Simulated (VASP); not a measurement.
# A VASP study of Ba2SeS (PBE + D3): structure first, properties next, part 3 of 5

What structure does Ba2SeS take at this level, and what are its properties? The cell is invented: it takes the structure of COD entry 9008600, BaS (space group 225 there), with some of its atoms replaced by other elements, volume scaled by an estimate. It may not be a known or stable phase. The atoms of the start are displaced at random from the sites of a R-3m cell.

VASP 6.6.1; PBE with D3; plane waves and PAW (Ba_sv, Se, S); invented cell.

So far, gap on the k-mesh (eV): step 2 (rough relaxation of the start cell) 1.96; step 3 (relaxing cell and atoms (PBE + D3)) 1.97.

**4. Single point with fields (PBE + D3)**

A single point on the relaxed cell gives a clean self-consistent state, with density, ELF and potential written out.

File INCAR:

```
SYSTEM = Ba2SeS
PREC = Accurate
ENCUT = 400
EDIFF = 1E-06
NELM = 100
ISMEAR = 0
SIGMA = 0.05
LREAL = .FALSE.
ALGO = Normal
GGA = PE
IVDW = 11
NBANDS = 22
LORBIT = 11
LWAVE = .FALSE.
LCHARG = .TRUE.
ISIF = 2
LELF = .TRUE.
LVHAR = .TRUE.
```

File POSCAR:

```
Ba2SeS
1.0
    2.3023317400      1.3292518500      7.5354216200
   -2.3023317400      1.3292518500      7.5354216200
    0.0000000000     -2.6585036900      7.5354216200
Ba Se S
2 1 1
Direct
    0.7527891900      0.7527891900      0.7527891900
    0.2472108100      0.2472108100      0.2472108100
    0.0000000000      0.0000000000      0.0000000000
    0.5000000000      0.5000000000      0.5000000000
```

File KPOINTS:

```
Automatic mesh
0
Gamma
6 6 6
0 0 0
```

Potentials, in the order of the species: Ba_sv, Se and S (PBE family, release 64).

The cell reached was symmetrised within 0.01 Å before this step, which raises the operations from 2 to 12, which the run then keeps.

The run is started by

```console
$ mpirun -np 2 vasp_std
```

Output:

```text
[banner, memory and clock lines left out]
running    2 mpi-ranks, on    1 nodes
 distrk:  each k-point on    2 cores,    1 groups
 distr:  one band on    1 cores,    2 groups

 POSCAR found type information on POSCAR BaSeS
 POSCAR found :  3 types and       4 ions
 LDA part: xc-table for (Slater+PW92), standard interpolation
 POSCAR, INCAR and KPOINTS ok, starting setup
 FFT: planning ... GRIDC
 FFT: planning ... GRID_SOFT
 FFT: planning ... GRID
 WAVECAR not read
 entering main loop
       N       E                     dE             d eps       ncg     rms          rms(c)
DAV:   1     0.184603437376E+03    0.18460E+03   -0.11879E+04  1408   0.102E+03
DAV:   2    -0.749185033756E+01   -0.19210E+03   -0.18178E+03  1944   0.214E+02
DAV:   3    -0.200085276298E+02   -0.12517E+02   -0.12420E+02  1868   0.582E+01
DAV:   4    -0.204369189942E+02   -0.42839E+00   -0.42806E+00  2256   0.949E+00
DAV:   5    -0.204411189928E+02   -0.42000E-02   -0.41995E-02  1728   0.927E-01    0.616E+00
DAV:   6    -0.196336819931E+02    0.80744E+00   -0.18922E+00  1702   0.588E+00    0.408E+00
DAV:   7    -0.196449011735E+02   -0.11219E-01   -0.67368E-01  2006   0.328E+00    0.226E+00
DAV:   8    -0.196592008878E+02   -0.14300E-01   -0.56865E-02  1702   0.122E+00    0.847E-01
DAV:   9    -0.196669314648E+02   -0.77306E-02   -0.13211E-02  1768   0.746E-01    0.166E-01
DAV:  10    -0.196677422660E+02   -0.81080E-03   -0.93043E-04  1752   0.166E-01    0.759E-02
DAV:  11    -0.196684202950E+02   -0.67803E-03   -0.63635E-04  1750   0.143E-01    0.503E-02
DAV:  12    -0.196684882416E+02   -0.67947E-04   -0.88805E-05  1774   0.456E-02    0.165E-02
DAV:  13    -0.196684943025E+02   -0.60609E-05   -0.24072E-05  2034   0.226E-02    0.527E-03
DAV:  14    -0.196684946573E+02   -0.35474E-06   -0.85909E-07  1250   0.497E-03
   1 F= -.20322123E+02 E0= -.20322123E+02  d E =-.115061E-14
```

The job ended after 2.8 min (2 MPI ranks of Intel Xeon Platinum 8488C (Sapphire Rapids), shared host; peak memory 0.62 GiB; 5.6 min of CPU time).

Parts of OUTCAR (step 4):

```text
  LATTYP: Found a trigonal (rhomboedric) cell.
 ALAT       =     7.9906333236
 COS(alpha) =     0.8339635682

 Subroutine GETGRP returns: Found 12 space group operations
 (whereof 12 operations were pure point group operations)

The static configuration has the point symmetry D_3d.

 Found     32 irreducible k-points:

   k-points           NKPTS =     32   k-points in BZ     NKDIM =     32   number of bands    NBANDS=     22

   dimension x,y,z NGX =    54 NGY =   54 NGZ =   54
   dimension x,y,z NGXF=   108 NGYF=  108 NGZF=  108

   ENCUT  =  400.0 eV  29.40 Ry    5.42 a.u.  13.03 13.03 13.03*2*pi/ulx,y,z

   NELECT =      32.0000    total number of electrons

 E-fermi :   1.5906

 k-point     1 :       0.0000    0.0000    0.0000
  band No.  band energies     occupation
    ...
     12       0.1793      2.00000
     13       0.1793      2.00000
     14       1.2846      2.00000
     15       1.3349      2.00000
     16       1.3349      2.00000
     17       4.5491      0.00000
     18       4.9793      0.00000
     19       4.9823      0.00000
     20       4.9823      0.00000
     21       5.8573      0.00000
    ...

 k-point     2 :       0.1667    0.0000    0.0000
  band No.  band energies     occupation
    ...
     12       0.2581      2.00000
     13       0.3171      2.00000
     14       0.6172      2.00000
     15       1.0772      2.00000
     16       1.1673      2.00000
     17       4.7208      0.00000
     18       5.1840      0.00000
     19       5.5366      0.00000
     20       5.5407      0.00000
     21       6.0059      0.00000
    ...

 Edisp (eV)   -0.65363

  Total       0.01705     0.01705    -0.00558     0.00000    -0.00000     0.00000
  in kB       0.19746     0.19746    -0.06459     0.00000    -0.00000     0.00000
  external pressure =        0.11 kB  Pullay stress =        0.00 kB

  energy-cutoff  :      400.00
  volume of cell :      138.37
      direct lattice vectors                 reciprocal lattice vectors
     2.302331740  1.329251850  7.535421620     0.217171136  0.125383814  0.044235525
    -2.302331740  1.329251850  7.535421620    -0.217171136  0.125383814  0.044235525
     0.000000000 -2.658503690  7.535421620     0.000000000 -0.250767629  0.044235525

 POSITION                                       TOTAL-FORCE (eV/Angst)
 -----------------------------------------------------------------------------------
      0.00000      0.00000     17.01775         0.000000      0.000000      0.004121
      0.00000      0.00000      5.58851         0.000000     -0.000000     -0.004121
      0.00000      0.00000      0.00000         0.000000      0.000000      0.000000
      0.00000      0.00000     11.30313         0.000000      0.000000     -0.000000
 -----------------------------------------------------------------------------------
    total drift:                               -0.000000     -0.000000      0.000000

  FREE ENERGIE OF THE ION-ELECTRON SYSTEM (eV)
  ---------------------------------------------------
  free  energy   TOTEN  =       -20.3221225880 eV

  energy  without entropy=      -20.3221225880  energy(sigma->0) =      -20.32212259

 total charge
# of ion       s       p       d       tot
------------------------------------------
    1        2.010   5.617   0.272   7.899
    2        2.010   5.617   0.272   7.899
    3        1.436   2.450   0.003   3.889
    4        1.321   2.418   0.000   3.739
--------------------------------------------------
tot          6.777  16.101   0.548  23.426

[... 7 further parts left out ...]
```

Numbers from this step:

```
SCF cycles                     : 14
irreducible k-points           : 32
symmetry operations            : 12
Fermi energy                   : 1.591 eV
pressure                       : 0.01101 GPa
least direct gap on the k-mesh : 2.171 eV
```

Valence electrons inside each PAW sphere by angular momentum. Sphere charges, by row:

```
atom  s (e)  p (e)  d (e)  tot (e)
 Ba1   2.01  5.617  0.272    7.899
 Ba2   2.01  5.617  0.272    7.899
 Se3  1.436   2.45  0.003    3.889
  S4  1.321  2.418      0    3.739
```

ELF in the ac plane of the conventional cell at fractional y = 0.497, with atoms of Ba and Se and S within 0.2 Å of it. It is the smooth field of the valence electrons, not physical close to the nuclei.

Ten even steps from '_' (0.02) to '@' (0.87), each cell a mean:
```
__________..++%%@@@@##**@@@@%%==____________
__________::**%%@@@@@@@@@@%%==..::====::..__
__________::++%%@@@@@@@@%%==::==%%@@%%##--__
__________..--**%%%%%%##==::++@@@@@@@@@@++__
____________..--++****--..==@@@@####@@@@++__
..----::..____..::--::__..##@@%%++##@@@@==__
**####++--______________--%%@@%%##@@@@**..::
@@@@@@##++::____________::%%@@@@@@@@##::--##
@@@@@@@@##--____________..++%%@@%%**::--##@@
##%%@@@@##--______________..--==--..::##@@@@
==##@@@@**..______________________::**@@@@**
**@@@@##::__......______________..==%%@@@@**
@@@@##--..==****++::____________..++%%@@@@@@
@@##--::**@@@@@@%%==____________..==##@@@@@@
##--::**@@@@@@@@@@**..____________::++##%%%%
::..==@@@@####@@@@**..__......____..::==++++
__..##@@%%**##@@@@--__::====--..______..::..
__::%%@@@@%%@@@@++..--**%%##**==..__________
__..**@@@@@@@@**::==##@@@@@@%%**--__________
____--**####==::==%%@@@@@@@@@@##==..________
______..::....--%%@@@@%%%%@@@@%%==..________
____________--##@@@@##++%%@@@@##::__________
```
Columns run along a (8.0 Å), rows up along c (8.0 Å), edges of the conventional cell, whose origin can differ from the input's. Atoms in or near the plane, at fractional coordinates: Ba at (0.75, 0.74), Ba at (0.26, 0.26), Se at (0.50, 0.00), S at (0.00, 0.50).

Electrostatic potential energy in the ac plane of the conventional cell at fractional y = 0.497, with atoms of Ba and Se and S within 0.2 Å of it. With pseudopotentials it is smooth inside the atoms' cores, unlike the true potential.

Values in eV, 12 rows by 16 columns, each cell a mean:
```
  4   4   4   4   4   2 -22 -41 -37 -19   1   2   0  -1   1   3
  3   4   4   4   4   3  -2  -8  -3   1  -1  -8 -12 -11  -6   0
  3   4   4   4   4   4   4   4   3  -2 -11 -22 -28 -19  -8   0
  4   4   4   4   3   4   4   3   1  -5 -15 -26 -25 -14  -4   2
-15  -8   2   4   4   4   4   3   1  -3  -9 -12  -9  -3   1  -3
-46 -36   0   4   3   3   3   3   3   1   0  -1   1   3  -7 -41
-41 -14   2   1  -2  -3  -1   2   3   3   3   3   4   3 -16 -45
 -1   2  -2 -10 -15 -13  -7  -1   3   4   4   4   4   4   1  -4
  3  -2 -11 -24 -30 -20  -9  -1   3   4   4   3   3   4   4   4
  2  -5 -14 -23 -22 -13  -3   2   3   3   4   4   4   4   4   4
  2  -2  -7  -9  -7  -2   1  -6 -19 -13   1   4   4   4   4   4
  3   2   1   1   2   2 -11 -39 -32 -40  -3   4   4   3   4   4
```
Columns run along a (8.0 Å; values clipped at the 3rd and 97th percentile), rows up along c (8.0 Å), edges of the conventional cell, whose origin can differ from the input's. Atoms in or near the plane, at fractional coordinates: Ba at (0.75, 0.74), Ba at (0.26, 0.26), Se at (0.50, 0.00), S at (0.00, 0.50).

Valence density in the ac plane of the conventional cell at fractional y = 0.497, with atoms of Ba and Se and S within 0.2 Å of it. It is the smooth field of the valence electrons, not physical close to the nuclei.

Values in e/Å³, 12 rows by 16 columns, each cell a mean:
```
0.0 0.0 0.0 0.0 0.1 0.3 0.7 0.6 0.6 0.7 0.2 0.1 0.1 0.1 0.1 0.0
0.0 0.0 0.0 0.0 0.1 0.2 0.4 0.5 0.4 0.2 0.2 0.5 0.9 0.8 0.3 0.1
0.0 0.0 0.0 0.0 0.0 0.1 0.1 0.1 0.1 0.2 0.8 1.2 0.9 1.3 0.5 0.1
0.1 0.1 0.1 0.1 0.0 0.0 0.0 0.0 0.0 0.3 1.1 1.1 1.0 1.0 0.3 0.1
0.7 0.6 0.3 0.1 0.0 0.0 0.0 0.0 0.0 0.2 0.6 0.8 0.6 0.3 0.2 0.5
0.5 1.0 0.4 0.1 0.0 0.0 0.0 0.0 0.0 0.0 0.1 0.1 0.1 0.2 0.6 0.9
0.8 0.7 0.2 0.1 0.1 0.2 0.1 0.0 0.0 0.0 0.0 0.0 0.1 0.2 0.8 0.9
0.4 0.2 0.2 0.7 1.1 1.0 0.4 0.1 0.0 0.0 0.0 0.0 0.1 0.2 0.4 0.5
0.1 0.2 0.8 1.1 0.7 1.3 0.6 0.1 0.0 0.0 0.0 0.0 0.0 0.1 0.1 0.1
0.0 0.3 1.0 1.2 1.2 0.9 0.3 0.1 0.1 0.2 0.1 0.1 0.0 0.0 0.0 0.0
0.0 0.1 0.4 0.6 0.4 0.2 0.2 0.5 0.6 0.6 0.3 0.1 0.0 0.0 0.0 0.0
0.0 0.0 0.1 0.1 0.1 0.2 0.6 0.6 0.3 0.8 0.4 0.1 0.0 0.0 0.0 0.0
```
Columns run along a (8.0 Å), rows up along c (8.0 Å), edges of the conventional cell, whose origin can differ from the input's. Atoms in or near the plane, at fractional coordinates: Ba at (0.75, 0.74), Ba at (0.26, 0.26), Se at (0.50, 0.00), S at (0.00, 0.50).

In this run the pressure is 0.01 GPa, small enough to go on.

**5. Bands along the symmetry lines (PBE + D3)**

Levels along the symmetry lines show where the bands peak and cross; KPOINTS_OPT computes them in the converged potential.

File INCAR:

```
SYSTEM = Ba2SeS
PREC = Accurate
ENCUT = 400
EDIFF = 1E-06
NELM = 100
ISMEAR = 0
SIGMA = 0.05
LREAL = .FALSE.
ALGO = Normal
GGA = PE
IVDW = 11
NBANDS = 30
LORBIT = 11
LWAVE = .FALSE.
LCHARG = .FALSE.
KPAR = 2
```

POSCAR is that of step 4.

KPOINTS is that of step 4.

File KPOINTS_OPT:

```
Line mode
16
Line-mode
Reciprocal
  0.00000000   0.00000000   0.00000000 GAMMA
  0.50000000   0.00000000   0.00000000 L

  0.50000000   0.00000000   0.00000000 L
  0.50000000   0.18741142  -0.18741142 B1

  0.81258858   0.50000000   0.18741142 B
  0.50000000   0.50000000   0.50000000 Z

  0.50000000   0.50000000   0.50000000 Z
  0.00000000   0.00000000   0.00000000 GAMMA

  0.00000000   0.00000000   0.00000000 GAMMA
  0.34370571   0.00000000  -0.34370571 X

  0.65629429   0.34370571   0.00000000 Q
  0.50000000   0.50000000   0.00000000 F

  0.50000000   0.50000000   0.00000000 F
  0.65629429   0.65629429   0.18741142 P1

  0.65629429   0.65629429   0.18741142 P1
  0.50000000   0.50000000   0.50000000 Z

  0.50000000   0.00000000   0.00000000 L
  0.81258858   0.34370571   0.34370571 P
```

The run is started by

```console
$ mpirun -np 2 vasp_std
```

Output:

```text
[... set-up lines as in an earlier step ...]
 entering main loop
       N       E                     dE             d eps       ncg     rms          rms(c)
DAV:   1     0.164059035264E+03    0.16406E+03   -0.11396E+04  1920   0.746E+02
DAV:   2    -0.996817352060E+01   -0.17403E+03   -0.16251E+03  2600   0.169E+02
DAV:   3    -0.201853008999E+02   -0.10217E+02   -0.10120E+02  2556   0.412E+01
DAV:   4    -0.204380892899E+02   -0.25279E+00   -0.25239E+00  2866   0.564E+00
DAV:   5    -0.204411787576E+02   -0.30895E-02   -0.30890E-02  2456   0.532E-01    0.615E+00
DAV:   6    -0.196363634249E+02    0.80482E+00   -0.95403E-01  2352   0.431E+00    0.406E+00
DAV:   7    -0.196443345085E+02   -0.79711E-02   -0.46534E-01  2372   0.249E+00    0.218E+00
DAV:   8    -0.196647248719E+02   -0.20390E-01   -0.57717E-02  2188   0.105E+00    0.514E-01
DAV:   9    -0.196669354291E+02   -0.22106E-02   -0.10460E-02  2476   0.541E-01    0.169E-01
DAV:  10    -0.196680962019E+02   -0.11608E-02   -0.17536E-03  2202   0.193E-01    0.704E-02
DAV:  11    -0.196684351778E+02   -0.33898E-03   -0.35054E-04  2280   0.856E-02    0.484E-02
DAV:  12    -0.196684423465E+02   -0.71686E-05   -0.10009E-05  2552   0.142E-02    0.271E-02
DAV:  13    -0.196684947955E+02   -0.52449E-04   -0.70816E-05  2136   0.334E-02    0.133E-02
DAV:  14    -0.196684946804E+02    0.11503E-06   -0.68179E-07  2000   0.370E-03
   1 F= -.20322123E+02 E0= -.20322123E+02  d E =-.408555E-17
 Start KPOINTS_OPT (optional k-point list driver)
k-point batch [1-32\144]
       N       E                     dE             ncg
DAV:   1    -0.232760484768E+04   -0.21559E+05     1920
DAV:   2    -0.780856315317E+04   -0.54810E+04     2712
DAV:   3    -0.812267654048E+04   -0.31411E+03     2480
DAV:   4    -0.813078133464E+04   -0.81048E+01     2882
DAV:   5    -0.813088912251E+04   -0.10779E+00     2430
DAV:   6    -0.813089395934E+04   -0.48368E-02     2598
DAV:   7    -0.813089417694E+04   -0.21760E-03     2272
DAV:   8    -0.813089418975E+04   -0.12809E-04     1858
DAV:   9    -0.813089419058E+04   -0.82763E-06     1500
[...]
k-point batch [129-144\144]
       N       E                     dE             ncg
DAV:   1     0.654756142339E+04   -0.13179E+05      960
DAV:   2     0.388674860611E+04   -0.26608E+04     1292
DAV:   3     0.372606820316E+04   -0.16068E+03     1252
DAV:   4     0.372116449926E+04   -0.49037E+01     1472
DAV:   5     0.372111220896E+04   -0.52290E-01     1210
DAV:   6     0.372111086198E+04   -0.13470E-02     1368
DAV:   7     0.372111080747E+04   -0.54510E-04     1132
DAV:   8     0.372111080691E+04   -0.56257E-06      984
```

Elapsed: 12 min, on 2 MPI ranks; peak memory 0.83 GiB.

Parts of OUTCAR (step 5):

```text
   k-points           NKPTS =     32   k-points in BZ     NKDIM =     32   number of bands    NBANDS=     30

   NELECT =      32.0000    total number of electrons

 E-fermi :   1.6165

 k-point     1 :       0.0000    0.0000    0.0000
  band No.  band energies     occupation
    ...
     12       0.1790      2.00000
     13       0.1790      2.00000
     14       1.2843      2.00000
     15       1.3346      2.00000
     16       1.3346      2.00000
     17       4.5491      0.00000
     18       4.9794      0.00000
     19       4.9824      0.00000
     20       4.9824      0.00000
     21       5.8573      0.00000
    ...

 Edisp (eV)   -0.65363

  Total       0.02162     0.02162    -0.00098     0.00000    -0.00000     0.00000
  in kB       0.25032     0.25032    -0.01140     0.00000    -0.00000     0.00000
  external pressure =        0.16 kB  Pullay stress =        0.00 kB

 POSITION                                       TOTAL-FORCE (eV/Angst)
 -----------------------------------------------------------------------------------
      0.00000      0.00000     17.01775        -0.000000      0.000000      0.004255
      0.00000      0.00000      5.58851        -0.000000     -0.000000     -0.004255
      0.00000      0.00000      0.00000        -0.000000      0.000000      0.000000
      0.00000      0.00000     11.30313         0.000000     -0.000000     -0.000000
 -----------------------------------------------------------------------------------
    total drift:                               -0.000000     -0.000000      0.000000

  FREE ENERGIE OF THE ION-ELECTRON SYSTEM (eV)
  ---------------------------------------------------
  free  energy   TOTEN  =       -20.3221226112 eV

  energy  without entropy=      -20.3221226112  energy(sigma->0) =      -20.32212261

[... 7 parts as in an earlier step ...]

[... 9 further parts left out ...]
```

Spin-orbit coupling is off here; with elements this heavy it splits and shifts levels by tenths of an eV or more.

Numbers from this step:

```yaml
bands: 30
fermi_energy: 1.617 eV
pressure: 0.01631 GPa
least_gap_on_mesh_and_path: 1.969 eV
least_direct_gap_on_mesh_and_path: 2.171 eV
```

Electronic bands along the path, in eV, zero at the valence-band top; v1 is the highest filled band, c1 the lowest empty one:

```
          point     v4     v3     v2     v1    c1    c2    c3    c4
              Γ  -1.16  -0.05   0.00   0.00  3.21  3.64  3.65  3.65
0.53 of the way  -0.99  -0.71  -0.49  -0.34  3.18  4.15  4.46  4.85
              L  -0.91  -0.86  -0.79  -0.55  3.16  3.33  5.47  5.90
0.53 of the way  -0.92  -0.90  -0.61  -0.58  3.77  4.01  4.63  4.86
             B1  -0.88  -0.79  -0.78  -0.71  3.66  3.83  4.95  5.22
      jump to B  -0.88  -0.79  -0.78  -0.71  3.66  3.83  4.95  5.22
0.47 of the way  -0.91  -0.61  -0.48  -0.44  3.02  3.15  5.00  5.04
              Z  -0.87  -0.87  -0.46  -0.46  3.77  3.93  4.38  4.38
0.53 of the way  -1.06  -0.44  -0.17  -0.17  3.59  3.81  3.84  3.84
              Γ  -1.16  -0.05   0.00   0.00  3.21  3.64  3.65  3.65
0.47 of the way  -0.93  -0.75  -0.72  -0.31  3.74  4.17  4.27  4.41
              X  -0.89  -0.80  -0.77  -0.67  3.64  4.28  4.41  5.33
      jump to Q  -0.89  -0.80  -0.77  -0.67  3.64  4.28  4.41  5.33
0.47 of the way  -1.04  -0.70  -0.65  -0.47  2.53  4.71  4.99  6.03
              F  -1.14  -0.70  -0.24  -0.20  1.97  5.27  5.33  5.60
0.47 of the way  -1.13  -0.73  -0.25  -0.21  2.00  5.18  5.30  5.59
             P1  -1.08  -0.82  -0.31  -0.24  2.10  4.93  5.20  5.57
0.47 of the way  -1.04  -0.53  -0.37  -0.27  2.57  4.01  4.67  4.75
              Z  -0.87  -0.87  -0.46  -0.46  3.77  3.93  4.38  4.38
      jump to L  -0.91  -0.86  -0.79  -0.55  3.16  3.33  5.47  5.90
0.47 of the way  -0.99  -0.97  -0.62  -0.42  2.59  4.04  5.35  5.82
              P  -1.08  -0.82  -0.31  -0.24  2.10  4.93  5.20  5.57
```

Of the projections kept (Ba, Se, S), the largest for each band there; the rest of the weight can lie on other orbitals:

```
point      v4       v3       v2       v1       c1       c2       c3       c4
    Γ  S 0.56  Se 0.51  Se 0.64  Se 0.64  Ba 0.50  Ba 0.96  Ba 0.97  Ba 0.97
    L  S 0.82   S 0.84  Se 0.81  Se 0.84  Ba 0.88  Ba 0.80  Ba 0.70  Ba 0.72
   B1  S 0.82  Se 0.70  Se 0.43  Se 0.67  Ba 0.83  Ba 0.80  Ba 0.79  Ba 0.76
    B  S 0.82  Se 0.70  Se 0.43  Se 0.67  Ba 0.83  Ba 0.80  Ba 0.79  Ba 0.76
    Z  S 0.85   S 0.85  Se 0.86  Se 0.86  Ba 0.84  Ba 0.93  Ba 0.98  Ba 0.98
    Γ  S 0.56  Se 0.51  Se 0.64  Se 0.64  Ba 0.50  Ba 0.96  Ba 0.97  Ba 0.97
```

The path finds the gap of the mesh within 0.02 eV, so the mesh comes close to both band edges.

(Continued in part 4 of 5.)

[Lines on the potential files, build, host, timing and source positions are cut from VASP's logs without a mark.]

[Logs are printed without paths, hosts, clocks, repeated set-up lines and the standing remarks that a program may print on its own settings, such as how far it seeks lower states.]

[Hosts, paths, dates, database ids (printed as entryN), source tags and the programs' standing remarks are cut or masked in the printed files.]

[A measured line is paired with the nearest computed mode of its activity, which favours agreement.]

[In band tables of VASP the shares of atoms and orbitals are scaled to a sum of 1 inside the atoms' spheres.]
